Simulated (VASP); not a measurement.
Consider the following.

```yaml
crystal:
  lattice:
    - [0.00000, 2.23000, 2.23000]
    - [2.23000, 0.00000, 2.23000]
    - [2.23000, 2.23000, 0.00000]
  atoms:
    - { symbol: Ta, position: [0.00000, 0.00000, 0.00000] }
    - { symbol: C, position: [0.50000, 0.50000, 0.50000] }
```

These are PBE GGA, VASP's PBE PAW potentials (set 64) (plane waves; VASP) values and carry that method's errors. Run with 520 eV cut-off, 13×13×13 Γ-centred mesh, Gaussian smearing of 0.30 eV, potentials Ta_pv C.

Problem. Give the stress tensor in GPa (positive for a compressed cell).

Solution. 
```
4.23  0.00  0.00
0.00  4.23  0.00
0.00  0.00  4.23
```
The pressure is its mean diagonal, 4.23 GPa.

The compound is TaC in the rock salt structure. The cell was not relaxed at this level. The run is one of a series of settings (ISMEAR = 0, SIGMA = 0.3 against the base run), some of them coarse on purpose. The electron count is odd and the run is not spin-polarised, which forces a metal.
